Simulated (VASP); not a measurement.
These are LDA (Ceperley-Alder, Perdew-Zunger), VASP's LDA PAW potentials (set 64) (plane waves; VASP) values and carry that method's errors.

The input files of a VASP run:

File POSCAR:
```
Bi
1.0
  4.0459197087  -2.2494167355  -0.0242717637
  4.0459197087   2.2494167355  -0.0242717637
  2.8174880260   0.0000000000   3.6731039070
Bi
2
Direct
  0.2372182835   0.2372182835   0.2372182835
  0.7627817165   0.7627817165   0.7627817165
```

File KPOINTS:
```
Automatic mesh
0
Gamma
10 10 10
0 0 0
```

**INCAR**
```
SYSTEM = Bi
PREC = Accurate
ENCUT = 500
EDIFF = 1E-6
NELM = 100
ALGO = Normal
LREAL = .FALSE.
LASPH = .TRUE.
ISMEAR = 1
SIGMA = 0.1
LMAXMIX = 4
LWAVE = .FALSE.
LCHARG = .FALSE.
IBRION = 2
ISIF = 3
NSW = 40
EDIFFG = -0.02
```

POTCAR, in this order: Bi_d (LDA.64 set). Program: vasp_std.

What VASP printed:

OSZICAR:
```
       N       E                     dE             d eps       ncg     rms          rms(c)
DAV:   1     0.291278008397E+03    0.29128E+03   -0.16437E+04  4408   0.188E+03
DAV:   2     0.142083451070E+02   -0.27707E+03   -0.27269E+03  4432   0.451E+02
DAV:   3    -0.832918740926E+01   -0.22538E+02   -0.22152E+02  5135   0.153E+02
DAV:   4    -0.910863350930E+01   -0.77945E+00   -0.77752E+00  4875   0.310E+01
DAV:   5    -0.915065900263E+01   -0.42025E-01   -0.42024E-01  5967   0.648E+00    0.106E+00
DAV:   6    -0.913618248388E+01    0.14477E-01   -0.22170E-02  5333   0.170E+00    0.611E-01
DAV:   7    -0.912947269661E+01    0.67098E-02   -0.13654E-02  5278   0.144E+00    0.107E-01
DAV:   8    -0.912938863667E+01    0.84060E-04   -0.14598E-03  4726   0.519E-01    0.158E-02
DAV:   9    -0.912939073105E+01   -0.20944E-05   -0.77566E-05  6116   0.963E-02    0.871E-03
DAV:  10    -0.912939052589E+01    0.20516E-06   -0.45860E-06  4345   0.222E-02
   1 F= -.91293905E+01 E0= -.91294518E+01  d E =-.912939E+01
```

OUTCAR:
```
------------------------ aborting loop because EDIFF is reached ----------------------------------------
  FORCE on cell =-STRESS in cart. coord.  units (eV):
  Direction    XX          YY          ZZ          XY          YZ          ZX
  --------------------------------------------------------------------------------------
  Total       -0.0342717     -0.0171762     -0.0190633      0.0000000     -0.0000000     -0.0056799
  in kB       -0.8175278     -0.4097254     -0.4547412      0.0000000     -0.0000000     -0.1354899
  external PRESSURE =      -0.5606648 kB  Pullay stress =       0.0000000 kB
  volume of cell :       67.17
      direct lattice vectors                 reciprocal lattice vectors
     4.045919709 -2.249416736 -0.024271764     0.123015224 -0.222279844 -0.094359955
     4.045919709  2.249416736 -0.024271764     0.123015224  0.222279844 -0.094359955
     2.817488026  0.000000000  3.673103907     0.001625762  0.000000000  0.271002253
 POSITION                                       TOTAL-FORCE (eV/Angst)
 -----------------------------------------------------------------------------------
      2.58789      0.00000      0.85981        -0.002929      0.000000     -0.000973
      8.32144      0.00000      2.76475         0.002929      0.000000      0.000973
 -----------------------------------------------------------------------------------
    total drift:                                0.000000      0.000000      0.000000
  FREE ENERGIE OF THE ION-ELECTRON SYSTEM (eV)
  ---------------------------------------------------
  free  energy   TOTEN  =        -9.1293905259 eV

  energy  without entropy=       -9.1295743471  energy(sigma->0) =       -9.12945180

 reached required accuracy - stopping structural energy minimisation
```
(Selected blocks of OUTCAR.)

OUTCAR:
```
 val. band max:        6.5375702427   @ k =  -0.4000   0.5000   0.4000

 cond. band min:       6.6816245955   @ k =   0.4000   0.1000   0.1000


 Fermi energy:         6.5567710262

 k-point     1 :       0.0000    0.0000    0.0000
  band No.  band energies     occupation
      1     -16.3222      2.00000
      2     -16.3222      2.00000
      3     -16.1514      2.00000
      4     -16.1514      2.00000
      5     -16.1401      2.00000
      6     -15.9434      2.00000
      7     -15.9345      2.00000
      8     -15.9345      2.00000
      9     -15.7988      2.00000
     10     -15.7988      2.00000
     11      -6.7392      2.00000
     12      -0.6972      2.00000
     13       5.0870      2.00000
     14       5.3065      2.00000
     15       5.3065      2.00000
     16       9.4055      0.00000
     17       9.7053      0.00000
     18       9.7053      0.00000
     19      12.1928      0.00000

 k-point     2 :       0.1000   -0.0000   -0.0000
  band No.  band energies     occupation
      1     -16.3128      2.00000
      2     -16.3114      2.00000
      3     -16.1472      2.00000
      4     -16.1452      2.00000
      5     -16.1345      2.00000
      6     -15.9485      2.00000
      7     -15.9396      2.00000
      8     -15.9385      2.00000
      9     -15.8108      2.00000
     10     -15.8090      2.00000
     11      -6.6408      2.00000
     12      -0.9495      2.00000
     13       5.1341      2.00000
     14       5.3142      2.00000
     15       5.3489      2.00000
     16       9.1417      0.00000
     17       9.2694      0.00000
     18       9.4247      0.00000
     19      11.7679      0.00000

 k-point     3 :       0.2000   -0.0000   -0.0000
  band No.  band energies     occupation
      1     -16.2860      2.00000
      2     -16.2801      2.00000
      3     -16.1359      2.00000
      4     -16.1277      2.00000
      5     -16.1178      2.00000
      6     -15.9649      2.00000
      7     -15.9547      2.00000
...
```

Spin-orbit coupling is left out, though it shifts the bands of a heavy element like Bi. The run is metallic on this mesh: the "val. band max" and "cond. band min" that VASP prints don't bound a band gap.

The compound is Bi in the a7 structure. It was relaxed first, which changed the volume by -5 %.
